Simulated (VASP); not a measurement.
# LiIn2Ru in VASP: a series of runs

Runs on LiIn2Ru. Level: PBE. Tasks: single point.

Program: VASP 6.6.1. These are calculated values, not measurements. Logs are shortened: lines on timing, memory, paths and dates and some standing lists are left out, and cuts for length are marked.

**1. The cell of the first run**

The cell holds a disordered packing, 16 atoms: a = 8.068 Å, b = 7.533 Å, c = 4.875 Å, α = 88.24°, β = 94.07°, γ = 89.98°.

**2. Single point, PBE**

Contents of INCAR:

```
PREC = Accurate
ENCUT = 520
EDIFF = 1E-7
ISMEAR = 0
SIGMA = 0.1
LREAL = Auto
LASPH = T
NELM = 60
ALGO = Normal
ISIF = 2
LWAVE = F
LCHARG = F
GGA = PE
NBANDS = 100
```

Contents of KPOINTS:

```
regular mesh
0
Gamma
  2 2 3
```

Contents of POSCAR:

```
LiIn2Ru
1.0
    7.8688720000     -0.5478660000     -1.6931430000
    0.4697850000      7.5140110000     -0.2622470000
    0.7004670000      0.2746260000      4.8162470000
In Li Ru
8 4 4
Direct
    0.9198415764      0.5452895844      0.8101017003
    0.0811403408      0.7947747352      0.5299932686
    0.5962622487      0.9447670898      0.7225226587
    0.6766825563      0.0824073631      0.2186738797
    0.1434531799      0.9309581065      0.0292021397
    0.7217935089      0.7288136383      0.1424243435
    0.2718269899      0.4261607338      0.4977326410
    0.2889187189      0.0717134329      0.4849403154
    0.3478734791      0.1866186656      0.9750473203
    0.2030935480      0.4969822216      1.0014134482
    0.4751421283      0.6167442558      0.7824754211
    0.5494893835      0.4328297022      0.2421562670
    0.3958132977      0.7650098801      0.2860144134
    0.8881400596      0.1043044270      0.7086442302
    0.0019920114      0.2444060190      0.2249125731
    0.6342717982      0.3163871992      0.8005180069
```

Potentials or basis: VASP PAW PBE potentials, release 64 (In_d, Li_sv, Ru_pv).

Started as:

```
$ cat potpaw_PBE.64/In_d/POTCAR potpaw_PBE.64/Li_sv/POTCAR potpaw_PBE.64/Ru_pv/POTCAR > POTCAR
$ mpirun -np 1 vasp_std > vasp.out
```

OUTCAR:

```text
PREC = Accurate
   ENCUT = 520
   EDIFF = 1E-7
   ISMEAR = 0
   LREAL = Auto
   LASPH = T
   NELM = 60
   ISIF = 2
   GGA = PE

 ion  position               nearest neighbor table
   1  0.920  0.545  0.810-  10 2.43   2 2.68   6 2.76  16 2.88  15 3.03  14 3.38   7 3.45   5 3.57
                             6 3.75   3 3.98
   2  0.081  0.795  0.530-   1 2.68   5 2.68   8 2.69   5 2.70  13 2.89  14 2.99   7 3.19  10 3.26
                             6 3.39  15 3.69
   3  0.596  0.945  0.723-  14 2.65  11 2.67   4 2.70   6 2.71   4 2.76   8 2.82  16 2.85  13 2.94
                             9 3.06   6 3.52  13 3.52   1 3.98
   4  0.677  0.082  0.219-  16 2.66   3 2.70   6 2.73   3 2.76  12 2.84  14 2.84  15 2.89   9 2.93
                            14 3.11  13 3.32  16 3.42   8 3.47
   5  0.143  0.931  0.029-   9 2.56  13 2.61   2 2.68   8 2.69   2 2.70  14 2.79  15 2.84   8 3.13
                            10 3.31   1 3.57   6 3.80
   6  0.722  0.729  0.142-  12 2.68  11 2.71   3 2.71   4 2.73   1 2.76  13 2.78   2 3.39   3 3.52
                            16 3.62   1 3.75   5 3.80
   7  0.272  0.426  0.498-  10 2.49  11 2.55  10 2.63  12 2.64   8 2.68  15 2.84  13 2.93   9 2.93
                             2 3.19   9 3.26  16 3.27   1 3.45
   8  0.289  0.072  0.485-   9 2.58   7 2.68   9 2.68   5 2.69   2 2.69  13 2.70   3 2.82  15 2.85
                             5 3.13   4 3.47  14 3.50  16 3.62
   9  0.348  0.187  0.975-   5 2.56   8 2.58   8 2.68  16 2.69   4 2.93   7 2.93   3 3.06   7 3.26

  10  0.203  0.497  0.001-   1 2.43   7 2.49   7 2.63  15 2.75  13 2.88   2 3.26   5 3.31
  11  0.475  0.617  0.782-   7 2.55  16 2.60  13 2.67   3 2.67   6 2.71  13 2.84
  12  0.549  0.433  0.242-  16 2.49   7 2.64   6 2.68  13 2.81   4 2.84  16 2.87
  13  0.396  0.765  0.286-   5 2.61  11 2.67   8 2.70   6 2.78  12 2.81  11 2.84  10 2.88   2 2.89
                             7 2.93   3 2.94   4 3.32   3 3.52
  14  0.888  0.104  0.709-   3 2.65  16 2.67  15 2.77   5 2.79   4 2.84  15 2.85   2 2.99   4 3.11
                             1 3.38   8 3.50
  15  0.002  0.244  0.225-  10 2.75  14 2.77   5 2.84   7 2.84  14 2.85   8 2.85   4 2.89   1 3.03
                             2 3.69
  16  0.634  0.316  0.801-  12 2.49  11 2.60   4 2.66  14 2.67   9 2.69   3 2.85  12 2.87   1 2.88
                             7 3.27   4 3.42   6 3.62   8 3.62

  LATTYP: Found a triclinic cell.
 ALAT       =     4.8746598469
 B/A-ratio  =     1.9935238871
 C/A-ratio  =     1.5453895702
 COS(alpha) =     0.0151016760
 COS(beta)  =     0.0307598881
 COS(gamma) =     0.5605882933

  Lattice vectors:

 A1 = (  -0.7004670000,  -0.2746260000,  -4.8162470000)
 A2 = (   7.1684050000,  -0.8224920000,  -6.5093900000)
 A3 = (  -0.4697850000,  -7.5140110000,   0.2622470000)

Analysis of symmetry for initial positions (statically):
=====================================================================
 Subroutine PRICEL returns:
 Original cell was already a primitive cell.

 Routine SETGRP: Setting up the symmetry group for a
 triclinic supercell.

 Subroutine GETGRP returns: Found  1 space group operations
 (whereof  1 operations were pure point group operations)
 out of a pool of  2 trial point group operations.

The static configuration has the point symmetry C_1 .

Analysis of symmetry for dynamics (positions and initial velocities):
=====================================================================
 Subroutine PRICEL returns:
 Original cell was already a primitive cell.

 Routine SETGRP: Setting up the symmetry group for a
 triclinic supercell.

 Subroutine GETGRP returns: Found  1 space group operations
 (whereof  1 operations were pure point group operations)
 out of a pool of  2 trial point group operations.

The dynamic configuration has the point symmetry C_1 .

 Subroutine INISYM returns: Found  1 space group operations
 (whereof  1 operations are pure point group operations),
 and found     1 'primitive' translations

----------------------------------------------------------------------------------------

                                     Primitive cell

  volume of cell :     295.3693

  direct lattice vectors                    reciprocal lattice vectors
     7.868872000 -0.547866000 -1.693143000     0.122766156 -0.008282161 -0.017382652
     0.469785000  7.514011000 -0.262247000     0.007359184  0.132323918 -0.008615516
     0.700467000  0.274626000  4.816247000     0.043558933  0.004293523  0.201050588

  length of vectors
[... 44 lines left out ...]
 Grid dimensions read from file:
 generate k-points for:    2    2    3

 Generating k-lattice:

  Cartesian coordinates                     Fractional coordinates (reciprocal lattice)
     0.061383078 -0.004141080 -0.008691326     0.500000000  0.000000000  0.000000000
     0.003679592  0.066161959 -0.004307758    -0.000000000  0.500000000  0.000000000
[... 30 lines left out ...]
   NGXF,Y,Z  is equivalent  to a cutoff of  24.73, 24.72, 24.55 a.u.
 SYSTEM =  unknown system
   PREC   = accura    normal or accurate (medium, high low for compatibility)
   ISTART =      0    job   : 0-new  1-cont  2-samecut
   ICHARG =      2    charge: 1-file 2-atom 10-const
   ISPIN  =      1    spin polarized calculation?
   LNONCOLLINEAR =      F non collinear calculations
   LSORBIT =      F    spin-orbit coupling
   LASPH  =      T    aspherical Exc in radial PAW
   ENCUT  =  520.0 eV  38.22 Ry    6.18 a.u.  15.00 14.01  9.06*2*pi/ulx,y,z
   NELM   =     60;   NELMIN=  2; NELMDL= -5     # of ELM steps
   EDIFF  = 0.1E-06   stopping-criterion for ELM
   LREAL  =      T    real-space projection
   EDIFFG = 0.1E-05   stopping-criterion for IOM
   NSW    =      0    number of steps for IOM
   IBRION =     -1    ionic relax: 0-MD 1-quasi-New 2-CG
   NFREE  =      0    steps in history (QN), initial steepest desc. (CG)
   ISIF   =      2    stress and relaxation
   ISYM   =      2    0-nonsym 1-usesym 2-fastsym
   POTIM  = 0.5000    time-step for ionic-motion
   TEBEG  =    0.0;   TEEND  =   0.0 temperature during run
   PSTRESS=    0.0 pullay stress
   NELECT =     172.0000    total number of electrons
   NUPDOWN=      -1.0000    fix difference up-down
   EMIN   =  10.00;   EMAX   =-10.00  energy-range for DOS
   EFERMI =   0.00;   METHOD = LEGACY
   ISMEAR =     0;   SIGMA  =   0.10  broadening in eV -4-tet -1-fermi 0-gaus
   EFERMI_NEDOS =   21; number of points for ismear=-14 and -15
   IALGO  =     38    algorithm
   IMIX   =      4    mixing-type and parameters
     AMIX     =   0.40;   BMIX     =  1.00
     AMIX_MAG =   1.60;   BMIX_MAG =  1.00
  volume/ion in A,a.u.               =      18.46       124.58
  Fermi-wavevector in a.u.,A,eV,Ry     =   1.367086  2.583418 25.428260  1.868924
  Thomas-Fermi vector in A             =   2.493170
   LORBIT       =      0    0 simple, 1 ext, 2 COOP (PROOUT), +10 PAW based schemes
   GGA     = PE    functional components
   LHFCALC =     F    Hartree Fock is set to
   AEXX    =    0.0000 exact exchange contribution
   IVDW    =     0    specifies the selected vdW correction
   LEPSILON=     F    determine dielectric tensor
   LRPA    =     F    only Hartree local field effects (RPA)
 non-spin polarized calculation
 Gauss-broadening in eV      SIGMA  =   0.10
  energy-cutoff  :      520.00
  volume of cell :      295.37
 maximum number of plane-waves:      7979
   NGX = 29   NGY = 29   NGZ = 19

 number of electron     171.9999984 magnetization

 Free energy of the ion-electron system (eV)
  ---------------------------------------------------
  ext. energy  EPLUGINS =         0.00000000
  ---------------------------------------------------
  free energy    TOTEN  =       -57.71535240 eV

  energy without entropy =      -57.63267826  energy(sigma->0) =      -57.67401533

 E-fermi :   7.9072     XC(G=0): -10.8860

 val. band max:        7.8989609698   @ k =   0.5000   0.5000   0.3333
 cond. band min:       7.9118840325   @ k =   0.5000  -0.0000   0.3333
 fundamental gap:      0.0129230627
 Fermi energy:         7.9071807891

 k-point     1 :       0.0000    0.0000    0.0000
  band No.  band energies     occupation
      1     -38.2867      2.00000
      2     -37.9719      2.00000
      3     -37.6316      2.00000
      4     -37.5576      2.00000
      5     -34.4287      2.00000
      6     -34.3395      2.00000
[... 797 lines left out ...]
     97      10.7438      0.00000
     98      10.9384      0.00000
 [bands above 98 left out]

------------------------ aborting loop because EDIFF is reached ----------------------------------------

  FORCE on cell =-STRESS in cart. coord.  units (eV):
  Direction    XX          YY          ZZ          XY          YZ          ZX
  --------------------------------------------------------------------------------------
  -------------------------------------------------------------------------------------
  Total        3.2886530     15.0603328     21.1279029      4.3450904     -0.0126898      4.1735114
  in kB       17.8387035     81.6920526    114.6044894     23.5691574     -0.0688336     22.6384583
  external PRESSURE =      71.3784152 kB  Pullay stress =       0.0000000 kB

 VOLUME and BASIS-vectors are now :
 -----------------------------------------------------------------------------
  energy-cutoff  :      520.00
  volume of cell :      295.37
      direct lattice vectors                 reciprocal lattice vectors
     7.868872000 -0.547866000 -1.693143000     0.122766156 -0.008282161 -0.017382652
     0.469785000  7.514011000 -0.262247000     0.007359184  0.132323918 -0.008615516
     0.700467000  0.274626000  4.816247000     0.043558933  0.004293523  0.201050588

 POSITION                                       TOTAL-FORCE (eV/Angst)
 -----------------------------------------------------------------------------------
      8.06173      3.81584      2.20123        -1.486003     -2.318821      0.178050
      1.38310      6.07304      2.20677        -1.208414     -1.447141     -0.210032
      5.64185      6.97074      2.22253        -1.447985     -0.578375     -0.911595
      5.51662      0.30853     -0.11414         1.044517      2.195191      0.695567
      1.58662      6.92466     -0.34638        -1.531034      0.338520     -1.113525
      6.12185      5.11998     -0.72728         0.597463     -1.688584      1.478942
[... 8 lines left out ...]
      0.28804      1.89715      1.01577        -0.267828     -0.623348     -0.015778
      5.70037      2.24968      2.69861         0.180553     -0.290071     -0.877631
 -----------------------------------------------------------------------------------
    total drift:                                0.025571      0.010320      0.023294

  FREE ENERGIE OF THE ION-ELECTRON SYSTEM (eV)
  ---------------------------------------------------
  free  energy   TOTEN  =       -57.7153523995 eV

  energy  without entropy=      -57.6326782555  energy(sigma->0) =      -57.67401533
```

It took 17 min on 1 thread of Intel Xeon 8259CL, shared host; peak memory 0.44 GiB.

Results:

```yaml
Free_energy: -57.7154 eV
Largest_force: 2.760 eV/Å
Band_gap_on_the_k_mesh: zero (bands 86 and 87 overlap by 0.06 eV)
```

Forces on the atoms (eV/Å):
```
In  -1.486 -2.319  0.178
In  -1.208 -1.447 -0.210
In  -1.448 -0.578 -0.912
In   1.045  2.195  0.696
In  -1.531  0.339 -1.114
In   0.597 -1.689  1.479
In  -0.089  0.949 -0.029
In   0.691  1.014  0.429
Li   0.438  0.570  0.123
Li   0.628  0.550  0.121
Li  -0.014  0.361 -0.013
Li   0.429 -0.058  0.432
Ru   0.966 -0.185  0.196
Ru   1.071  1.212 -0.482
Ru  -0.268 -0.623 -0.016
Ru   0.181 -0.290 -0.878
```

Levels at points of the mesh, in eV from the Fermi level:
```
           k point  band 84  band 85  band 86  band 87  band 88  band 89
(0.00, 0.00, 0.00)    -0.47    -0.21    -0.12     0.16     0.32     0.58
(0.50, 0.00, 0.00)    -0.46    -0.30    -0.03     0.05     0.44     0.66
(0.00, 0.50, 0.00)    -0.30    -0.08     0.04     0.11     0.28     0.53
(0.50, 0.50, 0.00)    -0.37    -0.10     0.02     0.04     0.18     0.31
```

Caveat: the k points lie up to 0.43 Å⁻¹ apart; the cutoff is under 1.25 times the usual one of these potentials, so pressure, stress and relaxed cells hold a basis-set (Pulay) error; spin-orbit coupling is left out, which moves the levels of the heavy elements.

**3. Single point, PBE**

Contents of INCAR:

```
SYSTEM = LiIn2Ru
ALGO = Normal
EDIFF = 1E-7
ENCUT = 520
GGA = PE
ISIF = 2
ISMEAR = 0
LASPH = .True.
LCHARG = .True.
LELF = .True.
LREAL = Auto
LVHAR = .True.
LWAVE = .False.
NBANDS = 100
NELM = 60
PREC = Accurate
SIGMA = 0.1
```

Contents of KPOINTS:

```
k-points
0
Gamma
  2 2 3
  0 0 0
```

Contents of POSCAR:

```
LiIn2Ru
1.0
    7.8688720000     -0.5478660000     -1.6931430000
    0.4697850000      7.5140110000     -0.2622470000
    0.7004670000      0.2746260000      4.8162470000
In Li Ru
8 4 4
Direct
    0.9242950563      0.5426096055      0.8073608861
    0.0796018672      0.7930366563      0.5253471901
    0.6026798235      0.9384810438      0.7279205080
    0.6846189514      0.0942179238      0.2218104996
    0.1465600510      0.9251687560      0.0208722383
    0.7238298884      0.7279384886      0.1545992541
    0.2728361620      0.4282611252      0.4979056998
    0.2870279977      0.0748780948      0.4791172464
    0.3367164362      0.2114090038      0.9664376544
    0.1975955465      0.5050116186      1.0269021290
    0.4682445543      0.6179874863      0.7821200519
    0.5484810196      0.4245035671      0.2220242413
    0.3893967859      0.7673929528      0.2879376705
    0.8824857005      0.1126433201      0.7125900850
   -0.0053555455      0.2383813438      0.2192867367
    0.6309173512      0.3102555720      0.8012693057
```

Potentials or basis: VASP PAW PBE potentials, release 64 (In_d, Li_sv, Ru_pv).

Started as:

```
$ cat potpaw_PBE.64/In_d/POTCAR potpaw_PBE.64/Li_sv/POTCAR potpaw_PBE.64/Ru_pv/POTCAR > POTCAR
$ mpirun -np 1 vasp_std > vasp.out
```

Run time: 11 min. Hardware: 1 thread of Intel Xeon 8259CL, shared host; peak memory 0.44 GiB.

The run converged. Its results:

```
Free energy            : -57.9102 eV
Largest force          : 2.950 eV/Å
Band gap on the k mesh : zero (bands 86 and 87 overlap by 0.01 eV)
```

Forces on the atoms (eV/Å):
```
In  -1.878 -2.252  0.323
In  -1.260 -1.166 -0.411
In  -1.845 -0.538 -0.997
In   0.367  1.242  0.974
In  -1.589  0.832 -1.140
In   0.494 -1.526  1.522
In   0.004  0.845  0.417
In   0.863  0.838  0.423
Li   0.244  0.048  0.244
Li   0.507  0.667 -0.391
Li   0.172  0.425  0.090
Li   0.361  0.377  0.844
Ru   1.614 -0.626  0.285
Ru   1.520  1.225 -0.415
Ru   0.364 -0.365 -0.140
Ru   0.060 -0.025 -1.627
```

Levels at points of the mesh, in eV from the Fermi level:
| k point | band 82 | band 83 | band 84 | band 85 | band 86 | band 87 | band 88 | band 89 | band 90 | band 91 |
| --- | --- | --- | --- | --- | --- | --- | --- | --- | --- | --- |
| (0.00, 0.00, 0.00) | -0.83 | -0.74 | -0.42 | -0.22 | -0.14 | 0.14 | 0.29 | 0.56 | 1.07 | 1.25 |
| (0.50, 0.00, 0.00) | -0.87 | -0.63 | -0.49 | -0.31 | -0.04 | 0.04 | 0.47 | 0.66 | 0.69 | 1.04 |
| (0.00, 0.50, 0.00) | -0.57 | -0.50 | -0.26 | -0.08 | -0.01 | 0.12 | 0.28 | 0.47 | 0.52 | 0.83 |
| (0.50, 0.50, 0.00) | -0.70 | -0.56 | -0.35 | -0.08 | -0.01 | 0.05 | 0.14 | 0.35 | 0.46 | 0.57 |

Caveat: the k points lie up to 0.43 Å⁻¹ apart; the cutoff is under 1.25 times the usual one of these potentials, so pressure, stress and relaxed cells hold a basis-set (Pulay) error; spin-orbit coupling is left out, which moves the levels of the heavy elements.

**4. Single point, PBE**

Contents of INCAR:

```
ALGO = Normal
EDIFF = 1E-7
ENCUT = 520
GGA = PE
ISIF = 2
ISMEAR = 0
LASPH = T
LCHARG = F
LREAL = Auto
LWAVE = F
NBANDS = 100
NELM = 60
PREC = Accurate
SIGMA = 0.1
```

Contents of KPOINTS:

```
k-points
0
Gamma
  2 2 3
```

Contents of POSCAR:

```
LiIn2Ru
1.0
    7.8688720000     -0.5478660000     -1.6931430000
    0.4697850000      7.5140110000     -0.2622470000
    0.7004670000      0.2746260000      4.8162470000
In Li Ru
8 4 4
Direct
    0.9253294897      0.5354721749      0.8044531602
    0.0761302359      0.7890854117      0.5189301251
    0.6057628173      0.9315870029      0.7288999029
    0.6922240597      0.1075660856      0.2278344953
    0.1468444774      0.9213229809      0.0089324503
    0.7264032602      0.7240489902      0.1705467495
    0.2735774912      0.4318264717      0.4992642634
    0.2865665821      0.0794563120      0.4755539701
    0.3327410924      0.2369365241      0.9725222033
    0.2069883284      0.5348507379      1.0387091528
    0.4652349047      0.6315505193      0.7878745528
    0.5545272122      0.4263047439      0.2448277690
    0.3866448389      0.7685207588      0.2917863776
    0.8802139308      0.1232910158      0.7160037171
   -0.0112869418      0.2320651627      0.2138584226
    0.6283542119      0.3047408863      0.7968347385
```

Started as:

```
$ cat potpaw_PBE.64/In_d/POTCAR potpaw_PBE.64/Li_sv/POTCAR potpaw_PBE.64/Ru_pv/POTCAR > POTCAR
$ mpirun -np 1 vasp_std > vasp.out
```

It took 10 min on 1 thread of Intel Xeon 8259CL, shared host; peak memory 0.43 GiB.

Results (log left out):

```
Free energy            : -58.6418 eV
Largest force          : 2.788 eV/Å
Band gap on the k mesh : zero (bands 86 and 87 overlap by 0.10 eV)
```

Forces on the atoms (eV/Å):
```
In  -1.689 -2.172  0.453
In  -1.234 -0.808 -0.687
In  -1.380 -0.208 -0.780
In  -0.724  0.257  1.051
In  -1.145  1.166 -0.748
In   0.424 -0.998  1.279
In   0.070  0.781  0.578
In   0.735  0.470  0.445
Li   0.002 -0.311  0.248
Li  -0.074  0.491 -0.609
Li   0.143 -0.049  0.145
Li   0.282  0.369  0.491
Ru   1.839 -0.452  0.406
Ru   1.555  1.002 -0.357
Ru   1.448  0.112 -0.270
Ru  -0.251  0.351 -1.643
```

Levels at points of the mesh, in eV from the Fermi level:
| k point | band 82 | band 83 | band 84 | band 85 | band 86 | band 87 | band 88 | band 89 | band 90 | band 91 |
| --- | --- | --- | --- | --- | --- | --- | --- | --- | --- | --- |
| (0.00, 0.00, 0.00) | -0.92 | -0.75 | -0.37 | -0.24 | -0.16 | 0.12 | 0.30 | 0.54 | 1.10 | 1.29 |
| (0.50, 0.00, 0.00) | -0.96 | -0.61 | -0.50 | -0.35 | -0.05 | 0.06 | 0.46 | 0.66 | 0.68 | 1.03 |
| (0.00, 0.50, 0.00) | -0.64 | -0.48 | -0.28 | -0.11 | -0.07 | 0.14 | 0.31 | 0.36 | 0.47 | 0.85 |
| (0.50, 0.50, 0.00) | -0.71 | -0.58 | -0.38 | -0.08 | -0.06 | 0.06 | 0.11 | 0.36 | 0.45 | 0.49 |

Caveat: the k points lie up to 0.43 Å⁻¹ apart; the cutoff is under 1.25 times the usual one of these potentials, so pressure, stress and relaxed cells hold a basis-set (Pulay) error; spin-orbit coupling is left out, which moves the levels of the heavy elements.

**5. Overview**

| cell | gap on the mesh (eV) | largest force (eV/Å) |
| --- | --- | --- |
| as given, atomic positions A | none | 2.76 |
| as given, atomic positions B | none | 2.95 |
| as given, atomic positions C | none | 2.79 |

Alike in all rows: task single point; level PBE; potentials or basis VASP PAW PBE potentials, release 64 (In_d, Li_sv, Ru_pv); no spin polarisation; k mesh 2 × 2 × 3; cutoff (eV) 520; smearing gaussian 0.1 eV.

Caveats: all runs use coarse meshes; the cutoff is under 1.25 times the usual one of these potentials, so pressure, stress and relaxed cells hold a basis-set (Pulay) error; spin-orbit coupling is left out, which moves the levels of the heavy elements.

Absolute energies hang on the potentials; compare differences alone.

The gap in the log of VASP goes by the Fermi energy; the results here count the filled bands.